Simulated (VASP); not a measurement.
# TiPb (Fm-3m) in VASP: notebook

TiPb is run at these levels: PBE; tasks: single point, relaxation of cell and atoms.

All numbers are computed with VASP 6.6.1; they aren't measurements. Logs are shortened: lines on timing, memory, paths and dates and some standing lists are left out, and cuts for length are marked.

### Step 1. The cell of the first run

It takes space group Fm-3m (No. 225, cubic). The conventional cell has a = 5.722 Å, b = 5.722 Å, c = 5.722 Å, α = 90.00°, β = 90.00°, γ = 90.00°. Within 3.8 Å of Ti (site symmetry m-3m) lie 6 Pb at 2.86 Å. Pb (site symmetry m-3m) has 6 Ti at 2.86 Å within 3.8 Å.

### Step 2. Single point, PBE

INCAR reads:

```
  ALGO = Normal
  EDIFF = 1E-6
  ENCUT = 500
  GGA = PE
  GGA_COMPAT = False
  ISIF = 2
  ISMEAR = 0
  LASPH = True
  LCHARG = False
  LREAL = False
  LWAVE = False
  NBANDS = 20
  NELM = 120
  PREC = Accurate
  SIGMA = 0.1
```

KPOINTS reads:

```
k-points
0
Gamma
  5 5 5
```

POSCAR reads:

```
TiPb
1.0
    0.0000000000      2.8608367583      2.8608367583
    2.8608367583      0.0000000000      2.8608367583
    2.8608367583      2.8608367583      0.0000000000
Ti Pb
1 1
Direct
    0.0000000000      0.0000000000      0.0000000000
    0.5000000000      0.5000000000      0.5000000000
```

Potentials or basis: VASP PAW PBE potentials, release 64 (Ti_sv, Pb_d).

The run is started by

```bash
> cat potpaw_PBE.64/Ti_sv/POTCAR potpaw_PBE.64/Pb_d/POTCAR > POTCAR
> mpirun -np 1 vasp_std > vasp.out
```

OUTCAR:

```text
EDIFF = 1E-6
   ENCUT = 500
   GGA = PE
   ISIF = 2
   ISMEAR = 0
   LASPH = True
   LREAL = False
   NELM = 120
   PREC = Accurate

 ion  position               nearest neighbor table
   1  0.000  0.000  0.000-   2 2.86   2 2.86   2 2.86   2 2.86   2 2.86   2 2.86
   2  0.500  0.500  0.500-   1 2.86   1 2.86   1 2.86   1 2.86   1 2.86   1 2.86

  LATTYP: Found a face centered cubic cell.
 ALAT       =     5.7216735166

  Lattice vectors:

 A1 = (   0.0000000000,   2.8608367583,   2.8608367583)
 A2 = (   2.8608367583,   0.0000000000,   2.8608367583)
 A3 = (   2.8608367583,   2.8608367583,   0.0000000000)

Analysis of symmetry for initial positions (statically):
=====================================================================
 Subroutine PRICEL returns:
 Original cell was already a primitive cell.

 Routine SETGRP: Setting up the symmetry group for a
 face centered cubic supercell.

 Subroutine GETGRP returns: Found 48 space group operations
 (whereof 48 operations were pure point group operations)
 out of a pool of 48 trial point group operations.

The static configuration has the point symmetry O_h .

Analysis of symmetry for dynamics (positions and initial velocities):
=====================================================================
 Subroutine PRICEL returns:
 Original cell was already a primitive cell.

 Routine SETGRP: Setting up the symmetry group for a
 face centered cubic supercell.

 Subroutine GETGRP returns: Found 48 space group operations
 (whereof 48 operations were pure point group operations)
 out of a pool of 48 trial point group operations.

The dynamic configuration has the point symmetry O_h .

 Subroutine INISYM returns: Found 48 space group operations
 (whereof 48 operations are pure point group operations),
 and found     1 'primitive' translations

----------------------------------------------------------------------------------------

                                     Primitive cell

  volume of cell :      46.8284

  direct lattice vectors                    reciprocal lattice vectors
     0.000000000  2.860836758  2.860836758    -0.174774041  0.174774041  0.174774041
     2.860836758  0.000000000  2.860836758     0.174774041 -0.174774041  0.174774041
     2.860836758  2.860836758  0.000000000     0.174774041  0.174774041 -0.174774041

  length of vectors
     4.045834143  4.045834143  4.045834143     0.302717518  0.302717518  0.302717518

  position of ions in fractional coordinates (direct lattice)
     0.000000000  0.000000000  0.000000000
     0.500000000  0.500000000  0.500000000

  ion indices of the primitive-cell ions
   primitive index   ion index
                 1           1
                 2           2

----------------------------------------------------------------------------------------

 KPOINTS: k-points

Automatic generation of k-mesh.
 Grid dimensions read from file:
 generate k-points for:    5    5    5

 Generating k-lattice:

  Cartesian coordinates                     Fractional coordinates (reciprocal lattice)
    -0.034954808  0.034954808  0.034954808     0.200000000  0.000000000  0.000000000
     0.034954808 -0.034954808  0.034954808     0.000000000  0.200000000  0.000000000
     0.034954808  0.034954808 -0.034954808     0.000000000  0.000000000  0.200000000

  Length of vectors
     0.060543504  0.060543504  0.060543504

  Shift w.r.t. Gamma in fractional coordinates (k-lattice)
     0.000000000  0.000000000  0.000000000

 Subroutine IBZKPT returns following result:
 ===========================================

 Found     10 irreducible k-points:

 Following reciprocal coordinates:
            Coordinates               Weight
  0.000000  0.000000  0.000000      1.000000
  0.200000  0.000000  0.000000      8.000000
  0.400000  0.000000  0.000000      8.000000
  0.200000  0.200000  0.000000      6.000000
  0.400000  0.200000  0.000000     24.000000
 -0.400000  0.200000  0.000000     24.000000
 -0.200000  0.200000  0.000000     12.000000
  0.400000  0.400000  0.000000      6.000000
 -0.400000  0.400000  0.000000     12.000000
 -0.400000  0.400000  0.200000     24.000000
   k-points           NKPTS =     10   k-points in BZ     NKDIM =     10   number of bands    NBANDS=     20
   number of dos      NEDOS =    301   number of ions     NIONS =      2
   total plane-waves  NPLWV =  27000
   dimension x,y,z NGX =    30 NGY =   30 NGZ =   30
   dimension x,y,z NGXF=    60 NGYF=   60 NGZF=   60
   ions per type =               1   1
   NGX,Y,Z   is equivalent  to a cutoff of  12.33, 12.33, 12.33 a.u.
   NGXF,Y,Z  is equivalent  to a cutoff of  24.65, 24.65, 24.65 a.u.
 SYSTEM =  unknown system
   PREC   = accura    normal or accurate (medium, high low for compatibility)
   ISTART =      0    job   : 0-new  1-cont  2-samecut
   ICHARG =      2    charge: 1-file 2-atom 10-const
   ISPIN  =      1    spin polarized calculation?
   LNONCOLLINEAR =      F non collinear calculations
   LSORBIT =      F    spin-orbit coupling
   LASPH  =      T    aspherical Exc in radial PAW
   ENCUT  =  500.0 eV  36.75 Ry    6.06 a.u.   7.38  7.38  7.38*2*pi/ulx,y,z
   NELM   =    120;   NELMIN=  2; NELMDL= -5     # of ELM steps
   EDIFF  = 0.1E-05   stopping-criterion for ELM
   LREAL  =      F    real-space projection
   EDIFFG = 0.1E-04   stopping-criterion for IOM
   NSW    =      0    number of steps for IOM
   IBRION =     -1    ionic relax: 0-MD 1-quasi-New 2-CG
   NFREE  =      0    steps in history (QN), initial steepest desc. (CG)
   ISIF   =      2    stress and relaxation
   ISYM   =      2    0-nonsym 1-usesym 2-fastsym
   POTIM  = 0.5000    time-step for ionic-motion
   TEBEG  =    0.0;   TEEND  =   0.0 temperature during run
   PSTRESS=    0.0 pullay stress
   NELECT =      26.0000    total number of electrons
   NUPDOWN=      -1.0000    fix difference up-down
   EMIN   =  10.00;   EMAX   =-10.00  energy-range for DOS
   EFERMI =   0.00;   METHOD = LEGACY
   ISMEAR =     0;   SIGMA  =   0.10  broadening in eV -4-tet -1-fermi 0-gaus
   EFERMI_NEDOS =   21; number of points for ismear=-14 and -15
   IALGO  =     38    algorithm
   IMIX   =      4    mixing-type and parameters
     AMIX     =   0.40;   BMIX     =  1.00
     AMIX_MAG =   1.60;   BMIX_MAG =  1.00
  volume/ion in A,a.u.               =      23.41       158.01
  Fermi-wavevector in a.u.,A,eV,Ry     =   1.345539  2.542700 24.633001  1.810474
  Thomas-Fermi vector in A             =   2.473444
   LORBIT       =      0    0 simple, 1 ext, 2 COOP (PROOUT), +10 PAW based schemes
   GGA     = PE    functional components
   LHFCALC =     F    Hartree Fock is set to
   AEXX    =    0.0000 exact exchange contribution
   IVDW    =     0    specifies the selected vdW correction
   LEPSILON=     F    determine dielectric tensor
   LRPA    =     F    only Hartree local field effects (RPA)
 non-spin polarized calculation
 Gauss-broadening in eV      SIGMA  =   0.10
  energy-cutoff  :      500.00
  volume of cell :       46.83
 maximum number of plane-waves:      1243
 NGX is ok and might be reduce to    30
   NGX = 15   NGY = 15   NGZ = 15

 number of electron      25.9999996 magnetization

 Free energy of the ion-electron system (eV)
  ---------------------------------------------------
  ext. energy  EPLUGINS =         0.00000000
  ---------------------------------------------------
  free energy    TOTEN  =       -10.92349096 eV

  energy without entropy =      -10.91489386  energy(sigma->0) =      -10.91919241

 E-fermi :   7.7838     XC(G=0): -10.7318

 val. band max:        7.7084625393   @ k =   0.2000   0.2000   0.0000
 cond. band min:       7.8017073928   @ k =   0.4000   0.4000   0.0000
 fundamental gap:      0.0932448535
 Fermi energy:         7.7837520657

 k-point     1 :       0.0000    0.0000    0.0000
  band No.  band energies     occupation
      1     -49.6471      2.00000
      2     -25.9138      2.00000
      3     -25.9138      2.00000
      4     -25.9138      2.00000
      5      -8.8289      2.00000
      6      -8.8289      2.00000
[... 12 lines left out ...]
     19      14.1665      0.00000
     20      15.1885      0.00000

 k-point     2 :       0.2000    0.0000    0.0000
  band No.  band energies     occupation
      1     -49.6465      2.00000
      2     -25.9225      2.00000
      3     -25.9161      2.00000
      4     -25.9161      2.00000
      5      -8.8109      2.00000
      6      -8.8109      2.00000
[... 12 lines left out ...]
     19      14.3951      0.00000
     20      16.4500      0.00000

 k-point     3 :       0.4000    0.0000    0.0000
  band No.  band energies     occupation
      1     -49.6457      2.00000
      2     -25.9368      2.00000
      3     -25.9198      2.00000
      4     -25.9198      2.00000
      5      -8.7875      2.00000
      6      -8.7875      2.00000
[... 12 lines left out ...]
     19      13.5371      0.00000
     20      15.2693      0.00000

 k-point     4 :       0.2000    0.2000    0.0000
  band No.  band energies     occupation
      1     -49.6464      2.00000
      2     -25.9240      2.00000
      3     -25.9167      2.00000
      4     -25.9167      2.00000
      5      -8.8127      2.00000
      6      -8.8088      2.00000
[... 12 lines left out ...]
     19      14.7468      0.00000
     20      15.1536      0.00000

 k-point     5 :       0.4000    0.2000    0.0000
  band No.  band energies     occupation
      1     -49.6457      2.00000
      2     -25.9325      2.00000
      3     -25.9213      2.00000
      4     -25.9200      2.00000
      5      -8.8049      2.00000
      6      -8.7914      2.00000
[... 12 lines left out ...]
     19      13.7184      0.00000
     20      16.0561      0.00000

 k-point     6 :      -0.4000    0.2000    0.0000
  band No.  band energies     occupation
      1     -49.6454      2.00000
      2     -25.9355      2.00000
      3     -25.9242      2.00000
      4     -25.9213      2.00000
      5      -8.8067      2.00000
      6      -8.7731      2.00000
[... 12 lines left out ...]
     19      13.4775      0.00000
     20      16.9075      0.00000

 k-point     7 :      -0.2000    0.2000    0.0000
  band No.  band energies     occupation
      1     -49.6459      2.00000
      2     -25.9302      2.00000
      3     -25.9202      2.00000
      4     -25.9188      2.00000
      5      -8.8098      2.00000
      6      -8.7826      2.00000
[... 12 lines left out ...]
     19      14.2050      0.00000
     20      16.1216      0.00000

 k-point     8 :       0.4000    0.4000    0.0000
  band No.  band energies     occupation
      1     -49.6454      2.00000
      2     -25.9335      2.00000
      3     -25.9215      2.00000
      4     -25.9215      2.00000
      5      -8.8397      2.00000
      6      -8.7867      2.00000
[... 12 lines left out ...]
     19      11.8298      0.00000
     20      15.1208      0.00000

 k-point     9 :      -0.4000    0.4000    0.0000
  band No.  band energies     occupation
      1     -49.6453      2.00000
      2     -25.9321      2.00000
      3     -25.9266      2.00000
      4     -25.9223      2.00000
      5      -8.8385      2.00000
      6      -8.7750      2.00000
[... 12 lines left out ...]
     19      12.9361      0.00000
     20      16.1171      0.00000

 k-point    10 :      -0.4000    0.4000    0.2000
  band No.  band energies     occupation
      1     -49.6453      2.00000
      2     -25.9320      2.00000
      3     -25.9256      2.00000
      4     -25.9235      2.00000
      5      -8.8257      2.00000
      6      -8.7721      2.00000
[... 12 lines left out ...]
     19      15.1749      0.00000
     20      16.5431      0.00000

------------------------ aborting loop because EDIFF is reached ----------------------------------------

  FORCE on cell =-STRESS in cart. coord.  units (eV):
  Direction    XX          YY          ZZ          XY          YZ          ZX
  --------------------------------------------------------------------------------------
  -------------------------------------------------------------------------------------
  Total       -0.0121662     -0.0121662     -0.0121662      0.0000000      0.0000000      0.0000000
  in kB       -0.4162509     -0.4162509     -0.4162509      0.0000000      0.0000000      0.0000000
  external PRESSURE =      -0.4162509 kB  Pullay stress =       0.0000000 kB

 VOLUME and BASIS-vectors are now :
 -----------------------------------------------------------------------------
  energy-cutoff  :      500.00
  volume of cell :       46.83
      direct lattice vectors                 reciprocal lattice vectors
     0.000000000  2.860836758  2.860836758    -0.174774041  0.174774041  0.174774041
     2.860836758  0.000000000  2.860836758     0.174774041 -0.174774041  0.174774041
     2.860836758  2.860836758  0.000000000     0.174774041  0.174774041 -0.174774041

 POSITION                                       TOTAL-FORCE (eV/Angst)
 -----------------------------------------------------------------------------------
      0.00000      0.00000      0.00000        -0.000000     -0.000000     -0.000000
      2.86084      2.86084      2.86084         0.000000      0.000000      0.000000
 -----------------------------------------------------------------------------------
    total drift:                                0.000000      0.000000      0.000000

  FREE ENERGIE OF THE ION-ELECTRON SYSTEM (eV)
  ---------------------------------------------------
  free  energy   TOTEN  =       -10.9234909564 eV

  energy  without entropy=      -10.9148938564  energy(sigma->0) =      -10.91919241
```

Run time: 8.9 s. Hardware: 1 thread of AMD EPYC 7R43 (Zen 3), shared host; peak memory 0.13 GiB.

Results:

| Item | Value |
| --- | --- |
| Free energy | -10.9235 eV |
| Pressure | 0.0 GPa |
| Band gap on the k mesh | zero (band 13 reaches 7.98 eV, above the bottom of band 14 at 7.71 eV) |

Levels at points of the mesh, in eV from the Fermi level:
```
           k point  band 11  band 12  band 13  band 14  band 15  band 16
(0.00, 0.00, 0.00)     0.19     0.19     0.19     0.59     0.59     3.37
```

Caveat: the k points lie up to 0.38 Å⁻¹ apart; spin-orbit coupling is left out, which moves the levels of the heavy elements.

(Continued in part 2 of 2.)
